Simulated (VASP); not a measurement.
# ThTe (Cmcm) in VASP: further runs

The runs below take ThTe through single point, with PBEsol.

Program: VASP 6.6.1. These are calculated values, not measurements. Logs are shortened: lines on timing, memory, paths and dates and some standing lists are left out, and cuts for length are marked.

**1. The cell of the first run**

Symmetry: Cmcm, No. 63, orthorhombic system. Conventional cell: a = 3.785 Å, b = 11.713 Å, c = 5.176 Å, α = 90.00°, β = 90.00°, γ = 90.00°. Within 4.2 Å of Th (site symmetry m2m) lie 7 Te at 3.17 to 3.28 Å and 4 Th at 3.78 to 3.94 Å. Te (site symmetry m2m) has 7 Th at 3.17 to 3.28 Å and 4 Te at 3.53 to 3.78 Å within 4.2 Å.

**2. Single point, PBEsol**

Contents of INCAR:

```
SYSTEM = ThTe
PREC = Accurate
ENCUT = 520
EDIFF = 1E-6
ISMEAR = 0
SIGMA = 0.05
LREAL = .False.
LASPH = .True.
NELM = 100
ALGO = Normal
ISIF = 2
LWAVE = .False.
LCHARG = .False.
GGA = PS
NBANDS = 26
```

Contents of KPOINTS:

```
Automatic mesh
0
Gamma
  8 8 6
  0 0 0
```

Contents of POSCAR:

```
ThTe
1.0
    1.8924411426     -5.8562683565      0.0000000000
    1.8924411426      5.8562683565      0.0000000000
    0.0000000000      0.0000000000      5.1763133279
Th Te
2 2
Direct
    0.8733859505      0.1266140495      0.2500000000
    0.1266140495      0.8733859505      0.7500000000
    0.6025438830      0.3974561170      0.2500000000
    0.3974561170      0.6025438830      0.7500000000
```

Potentials or basis: VASP PAW PBE potentials, release 64 (Th, Te).

The run is started by

```sh
> cat potpaw_PBE.64/Th/POTCAR potpaw_PBE.64/Te/POTCAR > POTCAR
> mpirun -np 1 vasp_std > vasp.out
```

OUTCAR:

```text
SYSTEM = ThTe
   PREC = Accurate
   ENCUT = 520
   EDIFF = 1E-6
   ISMEAR = 0
   LREAL = .False.
   LASPH = .True.
   NELM = 100
   ISIF = 2
   GGA = PS

 ion  position               nearest neighbor table
   1  0.873  0.127  0.250-   3 3.17   4 3.22   4 3.22   4 3.22   4 3.22   3 3.28   3 3.28
   2  0.127  0.873  0.750-   4 3.17   3 3.22   3 3.22   3 3.22   3 3.22   4 3.28   4 3.28
   3  0.603  0.397  0.250-   1 3.17   2 3.22   2 3.22   2 3.22   2 3.22   1 3.28   1 3.28   4 3.53
                             4 3.53
   4  0.397  0.603  0.750-   2 3.17   1 3.22   1 3.22   1 3.22   1 3.22   2 3.28   2 3.28   3 3.53
                             3 3.53

  LATTYP: Found a base centered orthorhombic cell.
 ALAT       =     3.7848822852
 B/A-ratio  =     3.0945577248
 C/A-ratio  =     1.3676286177

  Lattice vectors:

 A1 = (   1.8924411426,  -5.8562683565,   0.0000000000)
 A2 = (   1.8924411426,   5.8562683565,   0.0000000000)
 A3 = (   0.0000000000,   0.0000000000,   5.1763133279)

Analysis of symmetry for initial positions (statically):
=====================================================================
 Subroutine PRICEL returns:
 Original cell was already a primitive cell.

 Routine SETGRP: Setting up the symmetry group for a
 base centered orthorhombic supercell.

 Subroutine GETGRP returns: Found  8 space group operations
 (whereof  4 operations were pure point group operations)
 out of a pool of  8 trial point group operations.

The static configuration has the point symmetry C_2h.
 The point group associated with its full space group is D_2h.

Analysis of symmetry for dynamics (positions and initial velocities):
=====================================================================
 Subroutine PRICEL returns:
 Original cell was already a primitive cell.

 Routine SETGRP: Setting up the symmetry group for a
 base centered orthorhombic supercell.

 Subroutine GETGRP returns: Found  8 space group operations
 (whereof  4 operations were pure point group operations)
 out of a pool of  8 trial point group operations.

The dynamic configuration has the point symmetry C_2h.
 The point group associated with its full space group is D_2h.

 Subroutine INISYM returns: Found  8 space group operations
 (whereof  4 operations are pure point group operations),
 and found     1 'primitive' translations

----------------------------------------------------------------------------------------

                                     Primitive cell

  volume of cell :     114.7345

  direct lattice vectors                    reciprocal lattice vectors
     1.892441143 -5.856268357  0.000000000     0.264209010 -0.085378601  0.000000000
     1.892441143  5.856268357  0.000000000     0.264209010  0.085378601  0.000000000
     0.000000000  0.000000000  5.176313328     0.000000000  0.000000000  0.193187687

  length of vectors
     6.154446567  6.154446567  5.176313328     0.277661496  0.277661496  0.193187687

  position of ions in fractional coordinates (direct lattice)
     0.873385951  0.126614049  0.250000000
     0.126614049  0.873385951  0.750000000
     0.602543883  0.397456117  0.250000000
     0.397456117  0.602543883  0.750000000

  ion indices of the primitive-cell ions
   primitive index   ion index
                 1           1
                 2           2
                 3           3
                 4           4

----------------------------------------------------------------------------------------

 KPOINTS: Automatic mesh

Automatic generation of k-mesh.
 Grid dimensions read from file:
 generate k-points for:    8    8    6

 Generating k-lattice:

  Cartesian coordinates                     Fractional coordinates (reciprocal lattice)
     0.033026126 -0.010672325  0.000000000     0.125000000  0.000000000  0.000000000
     0.033026126  0.010672325  0.000000000     0.000000000  0.125000000  0.000000000
     0.000000000  0.000000000  0.032197948     0.000000000  0.000000000  0.166666667

  Length of vectors
     0.034707687  0.034707687  0.032197948

  Shift w.r.t. Gamma in fractional coordinates (k-lattice)
     0.000000000  0.000000000  0.000000000

 Subroutine IBZKPT returns following result:
 ===========================================

 Found     84 irreducible k-points:

 Following reciprocal coordinates:
            Coordinates               Weight
  0.000000  0.000000  0.000000      1.000000
  0.125000  0.000000  0.000000      4.000000
  0.250000  0.000000  0.000000      4.000000
  0.375000  0.000000  0.000000      4.000000
  0.500000  0.000000  0.000000      2.000000
  0.125000  0.125000  0.000000      2.000000
[... 16 lines left out ...]
  0.125000  0.000000  0.166667      8.000000
  0.250000  0.000000  0.166667      8.000000
 [... further k-points ...]
   k-points           NKPTS =     84   k-points in BZ     NKDIM =     84   number of bands    NBANDS=     26
   number of dos      NEDOS =    301   number of ions     NIONS =      4
   total plane-waves  NPLWV =  92160
   dimension x,y,z NGX =    48 NGY =   48 NGZ =   40
   dimension x,y,z NGXF=    96 NGYF=   96 NGZF=   80
   ions per type =               2   2
   NGX,Y,Z   is equivalent  to a cutoff of  12.97, 12.97, 12.85 a.u.
   NGXF,Y,Z  is equivalent  to a cutoff of  25.93, 25.93, 25.69 a.u.
 SYSTEM =  ThTe
   PREC   = accura    normal or accurate (medium, high low for compatibility)
   ISTART =      0    job   : 0-new  1-cont  2-samecut
   ICHARG =      2    charge: 1-file 2-atom 10-const
   ISPIN  =      1    spin polarized calculation?
   LNONCOLLINEAR =      F non collinear calculations
   LSORBIT =      F    spin-orbit coupling
   LASPH  =      T    aspherical Exc in radial PAW
   ENCUT  =  520.0 eV  38.22 Ry    6.18 a.u.  11.44 11.44  9.62*2*pi/ulx,y,z
   NELM   =    100;   NELMIN=  2; NELMDL= -5     # of ELM steps
   EDIFF  = 0.1E-05   stopping-criterion for ELM
   LREAL  =      F    real-space projection
   EDIFFG = 0.1E-04   stopping-criterion for IOM
   NSW    =      0    number of steps for IOM
   IBRION =     -1    ionic relax: 0-MD 1-quasi-New 2-CG
   NFREE  =      0    steps in history (QN), initial steepest desc. (CG)
   ISIF   =      2    stress and relaxation
   ISYM   =      2    0-nonsym 1-usesym 2-fastsym
   POTIM  = 0.5000    time-step for ionic-motion
   TEBEG  =    0.0;   TEEND  =   0.0 temperature during run
   PSTRESS=    0.0 pullay stress
   NELECT =      36.0000    total number of electrons
   NUPDOWN=      -1.0000    fix difference up-down
   EMIN   =  10.00;   EMAX   =-10.00  energy-range for DOS
   EFERMI =   0.00;   METHOD = LEGACY
   ISMEAR =     0;   SIGMA  =   0.05  broadening in eV -4-tet -1-fermi 0-gaus
   EFERMI_NEDOS =   21; number of points for ismear=-14 and -15
   IALGO  =     38    algorithm
   IMIX   =      4    mixing-type and parameters
     AMIX     =   0.40;   BMIX     =  1.00
     AMIX_MAG =   1.60;   BMIX_MAG =  1.00
  volume/ion in A,a.u.               =      28.68       193.57
  Fermi-wavevector in a.u.,A,eV,Ry     =   1.112443  2.102212 16.837605  1.237529
  Thomas-Fermi vector in A             =   2.249017
   LORBIT       =      0    0 simple, 1 ext, 2 COOP (PROOUT), +10 PAW based schemes
   GGA     = PS    functional components
   LHFCALC =     F    Hartree Fock is set to
   AEXX    =    0.0000 exact exchange contribution
   IVDW    =     0    specifies the selected vdW correction
   LEPSILON=     F    determine dielectric tensor
   LRPA    =     F    only Hartree local field effects (RPA)
 non-spin polarized calculation
 Gauss-broadening in eV      SIGMA  =   0.05
  energy-cutoff  :      520.00
  volume of cell :      114.73
 maximum number of plane-waves:      3112
 NGX is ok and might be reduce to    48
   NGX = 23   NGY = 23   NGZ = 19

 number of electron      35.9999999 magnetization

 Free energy of the ion-electron system (eV)
  ---------------------------------------------------
  ext. energy  EPLUGINS =         0.00000000
  ---------------------------------------------------
  free energy    TOTEN  =       -27.52698592 eV

  energy without entropy =      -27.52325957  energy(sigma->0) =      -27.52512275

 E-fermi :   8.9490     XC(G=0): -10.8135

 val. band max:        8.9413090729   @ k =   0.5000   0.3750   0.0000
 cond. band min:       8.9493901476   @ k =  -0.3750   0.1250   0.3333
 fundamental gap:      0.0080810747
 Fermi energy:         8.9489595564

 k-point     1 :       0.0000    0.0000    0.0000
  band No.  band energies     occupation
      1     -31.1414      2.00000
      2     -31.1012      2.00000
      3      -9.4710      2.00000
      4      -9.4159      2.00000
      5      -9.0061      2.00000
      6      -8.9002      2.00000
[... 18 lines left out ...]
     25      10.6019      0.00000
     26      10.6300      0.00000

 k-point     2 :       0.1250    0.0000    0.0000
  band No.  band energies     occupation
      1     -31.1348      2.00000
      2     -31.0966      2.00000
      3      -9.4404      2.00000
      4      -9.3812      2.00000
      5      -8.9945      2.00000
      6      -8.9295      2.00000
[... 18 lines left out ...]
     25      10.5917      0.00000
     26      10.7007      0.00000

 k-point     3 :       0.2500    0.0000    0.0000
  band No.  band energies     occupation
      1     -31.1184      2.00000
      2     -31.0856      2.00000
      3      -9.3720      2.00000
      4      -9.2936      2.00000
      5      -9.2740      2.00000
      6      -9.0901      2.00000
[... 18 lines left out ...]
     25      10.7341      0.00000
     26      10.7705      0.00000

 k-point     4 :       0.3750    0.0000    0.0000
  band No.  band energies     occupation
      1     -31.1016      2.00000
      2     -31.0749      2.00000
      3      -9.6203      2.00000
      4      -9.4258      2.00000
      5      -9.2145      2.00000
      6      -9.1982      2.00000
[... 18 lines left out ...]
     25      10.7952      0.00000
     26      10.8344      0.00000
[... 496 lines left out ...]
      1     -31.1386      2.00000
      2     -31.1037      2.00000
      3      -9.4404      2.00000
      4      -9.4395      2.00000
      5      -9.0886      2.00000
      6      -8.9373      2.00000
[... 18 lines left out ...]
     25      10.5542      0.00000
     26      10.6213      0.00000

 k-point    23 :       0.1250    0.0000    0.1667
  band No.  band energies     occupation
      1     -31.1320      2.00000
      2     -31.0990      2.00000
      3      -9.4441      2.00000
      4      -9.3726      2.00000
      5      -9.0918      2.00000
      6      -8.9352      2.00000
[... 18 lines left out ...]
     25      10.5946      0.00000
     26      10.6390      0.00000

 k-point    24 :       0.2500    0.0000    0.1667
  band No.  band energies     occupation
      1     -31.1160      2.00000
      2     -31.0876      2.00000
      3      -9.3867      2.00000
      4      -9.3104      2.00000
      5      -9.2418      2.00000
      6      -9.0909      2.00000
[... 18 lines left out ...]
     25      10.7295      0.00000
     26      10.7646      0.00000

 [... further k-points ...]
[... 5 lines left out ...]
  --------------------------------------------------------------------------------------
  -------------------------------------------------------------------------------------
  Total        0.1026055      0.0476560      0.1799927      0.0000000      0.0000000      0.0000000
  in kB        1.4328053      0.6654792      2.5134574      0.0000000      0.0000000      0.0000000
  external PRESSURE =       1.5372473 kB  Pullay stress =       0.0000000 kB

 VOLUME and BASIS-vectors are now :
 -----------------------------------------------------------------------------
  energy-cutoff  :      520.00
  volume of cell :      114.73
      direct lattice vectors                 reciprocal lattice vectors
     1.892441143 -5.856268357  0.000000000     0.264209010 -0.085378601  0.000000000
     1.892441143  5.856268357  0.000000000     0.264209010  0.085378601  0.000000000
     0.000000000  0.000000000  5.176313328     0.000000000  0.000000000  0.193187687

 POSITION                                       TOTAL-FORCE (eV/Angst)
 -----------------------------------------------------------------------------------
      1.89244     -4.37330      1.29408         0.000000      0.000200      0.000000
      1.89244      4.37330      3.88223         0.000000     -0.000200      0.000000
      1.89244     -1.20105      1.29408         0.000000      0.009898      0.000000
      1.89244      1.20105      3.88223         0.000000     -0.009898      0.000000
 -----------------------------------------------------------------------------------
    total drift:                                0.000000      0.000000      0.000000

  FREE ENERGIE OF THE ION-ELECTRON SYSTEM (eV)
  ---------------------------------------------------
  free  energy   TOTEN  =       -27.5269859233 eV

  energy  without entropy=      -27.5232595714  energy(sigma->0) =      -27.52512275
```

Wall time 3.9 min (1 thread of Intel Xeon Platinum 8488C (Sapphire Rapids), shared host); peak memory 0.46 GiB.

Results:

```
Free energy            : -27.5270 eV
Pressure               : 0.2 GPa
Largest force          : 0.010 eV/Å
Band gap on the k mesh : zero (band 18 reaches 9.25 eV, above the bottom of band 19 at 7.76 eV)
```

Forces in eV/Å, atoms in the order of the input:
```
Th   0.000  0.000  0.000
Th   0.000  0.000  0.000
Te   0.000  0.010  0.000
Te   0.000 -0.010  0.000
```

Stress tensor (GPa, compression positive):
```
0.14 0.00 0.00
0.00 0.07 0.00
0.00 0.00 0.25
```

Levels at points of the mesh, in eV from the Fermi level:
```csv
k point,band 15,band 16,band 17,band 18,band 19,band 20,band 21,band 22
"(0.00, 0.00, 0.00)",-2.24,-1.77,-1.59,-1.27,-1.19,0.84,0.88,1.21
"(0.50, 0.00, 0.00)",-4.01,-2.39,-0.16,0.01,0.46,0.50,1.40,1.40
"(0.50, 0.50, 0.00)",-1.96,-1.96,-1.58,-0.75,0.34,0.51,0.82,1.12
"(0.00, 0.00, 0.50)",-2.68,-2.68,-0.68,-0.68,0.47,0.47,1.29,1.29
"(0.50, 0.00, 0.50)",-2.66,-2.66,-0.56,-0.56,0.38,0.38,1.13,1.13
"(0.50, 0.50, 0.50)",-2.43,-2.43,-0.68,-0.68,0.55,0.55,0.89,0.89
```

Caveat: the PAW data sets were made with another functional, which shifts forces and pressure a little; spin-orbit coupling is left out, which moves the levels of the heavy elements.

**3. Single point, PBEsol (volume scaled by 1.020)**

Contents of INCAR:

```
SYSTEM = ThTe
  PREC = Accurate
  ENCUT = 520
  EDIFF = 1E-6
  ISMEAR = 0
  SIGMA = 0.05
  LREAL = .False.
  LASPH = .True.
  NELM = 100
  ALGO = Normal
  ISIF = 2
  LWAVE = .False.
  LCHARG = .False.
  GGA = PS
  NBANDS = 26
```

KPOINTS is that of step 2.

Contents of POSCAR:

```
ThTe
1.0
    1.9069697625     -5.8890212142      0.0000000000
    1.9069697625      5.8890212142      0.0000000000
    0.0000000000      0.0000000000      5.2104730474
Th Te
2 2
Direct
    0.8740783118      0.1259216882      0.2500000000
    0.1259216882      0.8740783118      0.7500000000
    0.6029458244      0.3970541756      0.2500000000
    0.3970541756      0.6029458244      0.7500000000
```

Potentials or basis: VASP PAW PBE potentials, release 64 (Th, Te).

The run is started by

```sh
> cat potpaw_PBE.64/Th/POTCAR potpaw_PBE.64/Te/POTCAR > POTCAR
> mpirun -np 1 vasp_std > vasp.out
```

Wall time 4.1 min (1 thread of Intel Xeon Platinum 8488C (Sapphire Rapids), shared host); peak memory 0.46 GiB.

The run converged. Its results:

| Quantity | Value |
| --- | --- |
| Free energy | -27.5170 eV |
| Pressure | -1.5 GPa |
| Largest force | 0.014 eV/Å |
| Band gap on the k mesh | zero (band 18 reaches 9.02 eV, above the bottom of band 19 at 7.57 eV) |

Forces on the atoms (eV/Å):
```
Th   0.000 -0.006  0.000
Th   0.000  0.006  0.000
Te   0.000  0.014  0.000
Te   0.000 -0.014  0.000
```

Stress tensor (GPa, compression positive):
```
-1.56  0.00  0.00
 0.00 -1.58  0.00
 0.00  0.00 -1.50
```

Levels at points of the mesh, in eV from the Fermi level:
| k point | band 14 | band 15 | band 16 | band 17 | band 18 | band 19 | band 20 | band 21 | band 22 | band 23 |
| --- | --- | --- | --- | --- | --- | --- | --- | --- | --- | --- |
| (0.00, 0.00, 0.00) | -2.28 | -2.25 | -1.80 | -1.57 | -1.25 | -1.18 | 0.81 | 0.81 | 1.17 | 1.50 |
| (0.50, 0.00, 0.00) | -4.80 | -3.97 | -2.40 | -0.16 | 0.02 | 0.46 | 0.50 | 1.34 | 1.35 | 1.53 |
| (0.50, 0.50, 0.00) | -2.47 | -1.99 | -1.92 | -1.60 | -0.76 | 0.32 | 0.52 | 0.79 | 1.08 | 1.21 |
| (0.00, 0.00, 0.50) | -3.31 | -2.68 | -2.68 | -0.67 | -0.67 | 0.46 | 0.46 | 1.25 | 1.25 | 1.48 |
| (0.50, 0.00, 0.50) | -4.19 | -2.68 | -2.68 | -0.55 | -0.55 | 0.36 | 0.36 | 1.10 | 1.10 | 1.38 |
| (0.50, 0.50, 0.50) | -3.43 | -2.44 | -2.44 | -0.67 | -0.67 | 0.54 | 0.54 | 0.88 | 0.88 | 1.38 |

Caveat: the PAW data sets were made with another functional, which shifts forces and pressure a little; spin-orbit coupling is left out, which moves the levels of the heavy elements.
